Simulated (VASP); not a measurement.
All values below come from LDA (Ceperley-Alder, Perdew-Zunger), VASP's LDA PAW potentials (set 64) (plane waves; VASP).

A VASP calculation is set up with these files.

INCAR:
```
# general
SYSTEM   =  NiAl
PREC     =  Accurate
ENCUT    =  500   # plane-wave cut-off (eV)
LREAL    =  F   # projection in real space or not
LASPH    =  T

# electronic loop
EDIFF    =  1E-6   # SCF stop (eV)
NELM     =  100   # most electronic steps
ALGO     =  Normal   # blocked Davidson
LMAXMIX  =  4

# smearing
ISMEAR   =  1
SIGMA    =  0.1

# ions
IBRION   =  2
NSW      =  40   # most ionic steps
ISIF     =  3   # ions, shape and volume
EDIFFG   =  -0.02   # ionic stop
PSTRESS  =  50   # kbar

# output
LWAVE    =  F
LCHARG   =  F
```

**POSCAR**
```
NiAl
1
    2.8095727245     0.0000000000     0.0000000000
   -0.0000000000     2.8095727245     0.0000000000
   -0.0000000000    -0.0000000000     2.8095727245
Al Ni
1 1
Direct
  0.5000000000   0.5000000000   0.5000000000
  0.0000000000   0.0000000000   0.0000000000
```

KPOINTS:
```
Automatic mesh
0
Gamma
13 13 13
0 0 0
```

POTCAR, in this order: Al Ni (LDA.64 set). Program: vasp_std.

Question: What does the run give for the energy per atom (σ→0) and band gap (on the k-mesh)?

Answer: 
| Item | Result |
|---|---|
| energy per atom (σ→0) | -6.096 eV/atom |
| band gap (on the k-mesh) | none (metal, semimetal or under 0.01 eV) |

### OSZICAR
```
...
DAV:   6    -0.150294421250E+02   -0.13725E+01   -0.52038E+01  1854   0.130E+02    0.140E+01
DAV:   7    -0.122192704462E+02    0.28102E+01   -0.15178E+01  1856   0.778E+01    0.110E+00
DAV:   8    -0.122094515727E+02    0.98189E-02   -0.30695E-01  1978   0.678E+00    0.106E+00
DAV:   9    -0.121930198471E+02    0.16432E-01   -0.53443E-02  1964   0.393E+00    0.165E-01
DAV:  10    -0.121926879935E+02    0.33185E-03   -0.80720E-04  1828   0.386E-01    0.971E-02
DAV:  11    -0.121926808934E+02    0.71002E-05   -0.58482E-05  2366   0.128E-01    0.263E-02
DAV:  12    -0.121926804984E+02    0.39498E-06   -0.15581E-06  1084   0.215E-02
   1 F= -.11500562E+02 E0= -.11500585E+02  d E =-.115006E+02
```

The compound is NiAl in the CsCl type structure. It was relaxed first under an external pressure of 5 GPa. With PSTRESS set, F and E0 in the last line of OSZICAR are enthalpies, which include the pressure–volume term; the energy per atom in the answer leaves this term out. The run is not spin-polarised, so no magnetic state was tried. The electron count is odd and the run is not spin-polarised, which forces a metal.
